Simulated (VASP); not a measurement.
## From VASP inputs to the unnamed code: YSb (distorted zincblende)

INCAR

```
NSW = 0
LCHARG = .FALSE.
IBRION = -1
LWAVE = .FALSE.
NELM = 120
LASPH = .TRUE.
SIGMA = 0.02
ISIF = 2
LREAL = .FALSE.
NBANDS = 15
ENCUT = 520
ISMEAR = -1
EDIFF = 1E-7
GGA = PE
PREC = Accurate
```

KPOINTS

```
KPOINTS created by Atomic Simulation Environment
0
Gamma
6 6 6
0 0 0
```

POSCAR

```
Y  Sb
 1.0000000000000000
     0.0078000000000000    3.4211999999999998    3.3349000000000002
     3.6113000000000000   -0.0841000000000000    3.4268000000000001
     3.5495999999999999    3.4514000000000000   -0.0224000000000000
 Y   Sb
   1   1
Cartesian
  0.0356632200000000  0.0527827400000000  0.0299958400000000
  1.8288852700000000  1.6581524300000001  1.6081656799999999
```

VASP ran with the recommended PBE PAW datasets (16 valence electrons in the cell).

Task: Translate these files to an unnamed-code input.

Result: 

```yaml
crystal:
  lattice:
    - [0.0078, 3.4212, 3.3349]
    - [3.6113, -0.0841, 3.4268]
    - [3.5496, 3.4514, -0.0224]
  atoms:
    - { symbol: "Y", position: [0.0072, 0.0018, 0.0082] }
    - { symbol: Sb, position: [0.2276, 0.2495, 0.2609] }
kpoints:
  mp_grid: { grid: [6, 6, 6] }
hamiltonian:
  xc: pbe
scf:
  occupations: { method: fermi_dirac, width: 0.02 }
  n_extra_bands: 4
output:
  forces: true
  stress: true
  eigenvalues: true
```

Other inputs would serve too.

|  | VASP | unnamed code |
| --- | --- | --- |
| gap between bands v and c on the k mesh | 1.30 eV | 1.31 eV |
| least direct gap on the k mesh | 1.30 eV | 1.31 eV |
| pressure | 0.1 GPa | 0.0 GPa |
| largest force | 0.82 eV/Å | 0.82 eV/Å |

Datasets and cutoffs are each program's own. VASP's cell holds 16 valence electrons and the unnamed code's 26. The unnamed code's stress includes a Pulay correction; VASP's doesn't.

Timing: the PBE single point behind this (2 atoms in its input) took 2.2 min of wall time on one MPI rank of Intel Xeon Platinum 8488C. The command was `mpirun -np 1 vasp_std`. The host was shared with other jobs, which can slow a run.
